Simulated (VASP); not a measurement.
These are PBE GGA, VASP's PBE PAW potentials (set 64) (plane waves; VASP) values and carry that method's errors.

VASP input:

File POSCAR:
```
Ni
3.482890
  0.0000000000   0.5000000000   0.4910318730
  0.4999707140   0.0000000000   0.4910318730
  0.4999707140   0.5000000000   0.0000000000
Ni
1
Cart
  0.0000000000   0.0000000000   0.0000000000
```

### KPOINTS
```
Automatic mesh
0
Gamma
16 16 16
0 0 0
```

### INCAR
```
! general
SYSTEM =Ni
PREC   =Single
ENCUT  =400
LREAL  =.FALSE.
LASPH  =.TRUE.

! electronic loop
EDIFF  =1E-6
NELM   =100
ALGO   =Normal
LMAXMIX=4

! smearing
ISMEAR =1
SIGMA  =0.1

! functional
GGA    =PE

! spin
ISPIN  =2
MAGMOM =0.8

! ions
ISIF   =2

! output
LWAVE  =.FALSE.
LCHARG =.FALSE.
LORBIT =10
```

POTCAR, in this order: Ni (PBE.64 set). Program: vasp_std.

Question: Estimate the energy per atom (σ→0), cell moment, pressure, band gap (on the k-mesh).

Answer: 
```json
{
 "energy per atom (σ→0)": "-5.456 eV/atom",
 "cell_moment": "0.59 μB",
 "band gap (on the k-mesh)": "none (metal, semimetal or under 0.01 eV)",
 "pressure": "97.3 kbar"
}
```

File OSZICAR:
```
...
DAV:   6    -0.575347844503E+01    0.72178E+00   -0.15497E+01 23578   0.651E+01    0.562E+00
DAV:   7    -0.547509039901E+01    0.27839E+00   -0.24104E+00 23646   0.242E+01    0.207E+00
DAV:   8    -0.545824278004E+01    0.16848E-01   -0.19869E-02 32605   0.165E+00    0.974E-01
DAV:   9    -0.545603147660E+01    0.22113E-02   -0.14557E-03 32764   0.374E-01    0.253E-01
DAV:  10    -0.545553423356E+01    0.49724E-03   -0.52107E-04 31516   0.200E-01    0.282E-02
DAV:  11    -0.545553380935E+01    0.42421E-06   -0.19807E-05 28150   0.461E-02    0.302E-02
DAV:  12    -0.545553406180E+01   -0.25245E-06   -0.75953E-07 12583   0.120E-02
   1 F= -.54555341E+01 E0= -.54556018E+01  d E =0.203216E-03  mag=     0.5861
```

The crystal is ferromagnetic Ni in a compressed fcc structure, slightly strained away from cubic. The cell was not relaxed at this level. The run is one of a series of settings (PREC = Single against the base run), some of them coarse on purpose.
